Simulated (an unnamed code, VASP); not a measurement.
**BaBe4Ag: VASP beside the unnamed code**

```
CELL_PARAMETERS angstrom
0.00000 3.45762 3.45762
3.45762 0.00000 3.45762
3.45762 3.45762 0.00000
ATOMIC_POSITIONS crystal
Ba 0.00000 0.00000 0.00000
Be 0.37500 0.87500 0.37500
Be 0.37500 0.37500 0.87500
Be 0.37500 0.37500 0.37500
Be 0.87500 0.37500 0.37500
Ag 0.75000 0.75000 0.75000
```

Alike in both runs: task relaxation of cell and atoms; functional PBE; k mesh 4 × 4 × 4; occupations gaussian, width 0.1 eV; no spin polarisation.

|  | VASP | unnamed code |
| --- | --- | --- |
| version | VASP 6.6.1 | unnamed code |
| potentials or method | VASP PAW PBE potentials, release 64 (Ba_sv, Be, Ag) | scalar-relativistic, plane waves, PAW |
| plane-wave cutoff (eV) | 600 | 420 |
| valence electrons in the cell | 29 | 37 |

The unnamed code gave:

* gap on the k mesh at the Fermi level, each at its own relaxed structure (eV): none
* relaxed volume (Å³/atom): 15.96
* relaxed cell length with the largest relative difference (Å): 5.135
* energy change over the relaxation (meV/atom): -94

What did VASP give for the same quantities?

gap on the k mesh at the Fermi level, each at its own relaxed structure (eV): none; relaxed volume (Å³/atom): 16.20; relaxed cell length with the largest relative difference (Å): 5.161; energy change over the relaxation (meV/atom): -108.

A gap of «none» marks a metal or a gap that the smearing closes. The two sets of potentials don't hold the same shells in valence.

Caveats: the k mesh is coarse (spacing up to 0.39 Å⁻¹), so the values aren't converged; the volume moved by over 15 % (VASP). Spin-orbit coupling is left out, which matters for the levels of Ba.

Run times:

|  | VASP | unnamed code |
| --- | --- | --- |
| wall time | not given | 13 s |
| run on | 1 core | 1 thread |
| processor | Intel Xeon 6975P-C (Granite Rapids) | Arm Neoverse V2 |
| launch command | `mpirun -np 1 vasp_std > vasp.out` | `dft run input.yaml --threads 1 --pin off --max-ram 2560MiB --backend cpu --events-out ev --progress --plain --runs-dir out` |

Each run was timed once on a shared host, so it is rough. The unnamed code's time covers its whole relaxation, of 6 steps. The unnamed code was a development build. These times show the scale of the cost.
